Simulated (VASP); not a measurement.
# Si₃₁C₃₂: excited state by fixed occupations

Si₃₁C₃₂, defect, 63 atoms in the cell. PBE, excited states by fixed occupations; PAW potentials Si, C (PBE set).

Electron moved: highest filled to lowest empty minority-spin level, shared evenly among levels of one energy; Spin moment (muB): 3.

## Input

INCAR.step1:
```
PREC     = Normal         # precision mode
ENCUT    = 400            # plane-wave cutoff, eV
EDIFF    = 1E-6           # SCF threshold, eV
NELM     = 200            # most SCF steps
ALGO     = Normal         # electronic algorithm
ISMEAR   = 0              # smearing method
SIGMA    = 0.01           # smearing width, eV
LREAL    = Auto         
LASPH    = True           # aspherical terms in the spheres
LMAXMIX  = 4              # l up to which the mixer works
LORBIT   = 11             # projections on sites
LWAVE    = True           # write WAVECAR
LCHARG   = False          # write CHGCAR
GGA      = PE             # functional
ISYM     = 0            
ISPIN    = 2              # spin polarisation
MAGMOM   = 0.0476 0.0476 0.0476 0.0476 0.0476 0.0476 0.0476 0.0476 0.0476 0.0476 0.0476 0.0476 0.0476 0.0476 0.0476 0.0476 0.0476 0.0476 0.0476 0.0476 0.0476 0.0476 0.0476 0.0476 0.0476 0.0476 0.0476 0.0476 0.0476 0.0476 0.0476 0.0476 0.0476 0.0476 0.0476 0.0476 0.0476 0.0476 0.0476 0.0476 0.0476 0.0476 0.0476 0.0476 0.0476 0.0476 0.0476 0.0476 0.0476 0.0476 0.0476 0.0476 0.0476 0.0476 0.0476 0.0476 0.0476 0.0476 0.0476 0.0476 0.0476 0.0476 0.0476 # initial moments
NBANDS   = 150            # bands
NELECT   = 253.0        
IBRION   = 2              # ionic algorithm
NSW      = 80             # ionic steps
EDIFFG   = -0.01          # ionic threshold
NUPDOWN  = 3              # fixed moment
```

INCAR.step2, as INCAR.step1 but for:
```
- EDIFF = 1E-6
- ALGO = Normal
- ISMEAR = 0
- NBANDS = 150
- IBRION = 2
- NSW = 80
- EDIFFG = -0.01
- NUPDOWN = 3
+ EDIFF = 1E-5
+ ALGO = All
+ ISMEAR = -2
+ NBANDS = 152
+ ISTART = 1
+ LDIAG = False
+ FERWE = 128*1 24*0
+ FERDO = 124*1 1*0 3*0.333333 24*0
```

INCAR.step3, as INCAR.step2 but for:
```
+ IBRION = 2
+ NSW = 40
+ EDIFFG = -0.03
+ POTIM = 0.2
```

INCAR.step4, as INCAR.step3 but for:
```
- EDIFF = 1E-5
- ALGO = All
- ISMEAR = -2
- LWAVE = True
- NBANDS = 152
- ISTART = 1
- LDIAG = False
- IBRION = 2
- NSW = 40
- EDIFFG = -0.03
- POTIM = 0.2
- FERWE = 128*1 24*0
- FERDO = 124*1 1*0 3*0.333333 24*0
+ EDIFF = 1E-6
+ ALGO = Normal
+ ISMEAR = 0
+ LWAVE = False
+ NBANDS = 150
+ NUPDOWN = 3
```

KPOINTS:
```
k-points
0
Gamma
  1 1 1
```

POSCAR.step1:
```
Si31C32
1.0
    8.7600000000      0.0000000000      0.0000000000
    0.0000000000      8.7600000000      0.0000000000
    0.0000000000      0.0000000000      8.7600000000
Si C
31 32
Direct
    0.0002359700      0.2482713200      0.2506140300
    0.2513350100      0.0011525900      0.2502669800
    0.2482218300      0.2510759600     -0.0001681000
   -0.0028910000      0.0004306000      0.4982966100
   -0.0014799600      0.2492751600      0.7514527300
    0.2495766600      0.0003093500      0.7519954000
    0.2518196700      0.2498820200      0.4997242900
   -0.0014393500      0.4992072400      0.0004855700
    0.0004517500      0.7501258400      0.2511356200
    0.2491183000      0.4999359900      0.2508347500
    0.2506668300      0.7512225400      0.0004532200
   -0.0003532000      0.5004134600      0.4988554800
   -0.0018715300      0.7506628700      0.7499370500
    0.2503520700      0.4980620000      0.7495832000
    0.2493152300      0.7490134600      0.4974257800
    0.4996177200      0.0010243200      0.0004349300
    0.4993139900      0.2499830200      0.2508639300
    0.7468488400     -0.0001421700      0.2506200900
    0.7507786900      0.2519414700      0.0012957100
    0.5003568100      0.0003447200      0.5008983400
    0.4993843300      0.2499541200      0.7510345200
    0.7522345300     -0.0001818100      0.7499447500
    0.7502265800      0.2515333400      0.4999654000
    0.5016773500      0.4988965100     -0.0002123700
    0.4997737800      0.7508978400      0.2511932200
    0.7482768900      0.4989553500      0.2503845300
    0.7492480700      0.7482620700      0.0011854800
    0.5005638900      0.5005629900      0.4994572500
    0.5011745900      0.7497260700      0.7512516400
    0.7489592900      0.4990249600      0.7502336300
    0.7491982500      0.7507710600      0.5002969000
    0.1239463800      0.1250831800      0.1245990000
    0.1260454700      0.3742779100      0.3744986600
    0.3763826900      0.1275554700      0.3772819700
    0.3750721700      0.3752498300      0.1267505200
    0.1248579500      0.1238854500      0.6251334200
    0.1255154300      0.3740534800      0.8731207400
    0.3733599000      0.1257596200      0.8741342700
    0.3748386400      0.3752426500      0.6257067800
    0.1246176900      0.6255693100      0.1239839500
    0.1245870800      0.8738305800      0.3762919700
    0.3749690800      0.6241560400      0.3745977500
    0.3747468900      0.8757996800      0.1231785000
    0.1238159800      0.6245683700      0.6278907600
    0.1260909600      0.8748727700      0.8758127800
    0.3773486700      0.6247331700      0.8745817200
    0.3763835000      0.8755641300      0.6257663600
    0.6244198400      0.1271965800      0.1269515900
    0.6256460600      0.3757811500      0.3726857800
    0.8757279800      0.1247784100      0.3754953300
    0.8757790600      0.3746104000      0.1230702300
    0.6254199500      0.1241536700      0.6246230700
    0.6243099200      0.3746100800      0.8723635600
    0.8763892100      0.1252892100      0.8762687200
    0.8772600900      0.3750257900      0.6229424200
    0.6239795800      0.6236222600      0.1244270800
    0.6250909200      0.8727144000      0.3753909500
    0.8732758500      0.6253394600      0.3748750100
    0.8746419700      0.8749166200      0.1243838200
    0.6243008300      0.6230790500      0.6249661800
    0.6271067700      0.8772608400      0.8765089200
    0.8758057100      0.6242277600      0.8766469800
    0.8749359300      0.8749213700      0.6246675500
```

Commands (each step's output is kept before the next begins):
```
cat potpaw_PBE.64/Si/POTCAR potpaw_PBE.64/C/POTCAR > POTCAR
cp INCAR.step1 INCAR
cp POSCAR.step1 POSCAR
mpirun -np 8 vasp_gam > vasp.out
cp CONTCAR POSCAR
cp INCAR.step2 INCAR
mpirun -np 8 vasp_gam > vasp.out
cp INCAR.step3 INCAR
mpirun -np 8 vasp_gam > vasp.out
cp CONTCAR POSCAR
rm WAVECAR CHG
cp INCAR.step4 INCAR
mpirun -np 8 vasp_gam > vasp.out
```

## Result

- Vertical excitation (eV): 1.62
- Zero-phonon line (eV): 1.59
- Vertical emission (eV): 1.56

Limits: The levels moved can belong to the host crystal rather than to the defect; other total spins weren't compared; the defect repeats every 8.8 Å, so neighbours still act on it; the cell is charged against a uniform background; the other spin has levels only 1.0 eV apart, so lower excitations exist.

VASP 6.6.1 took 813 s on 8 cores (Intel Xeon Platinum 8259CL @ 2.50GHz (Skylake/Cascade Lake)), a shared host.
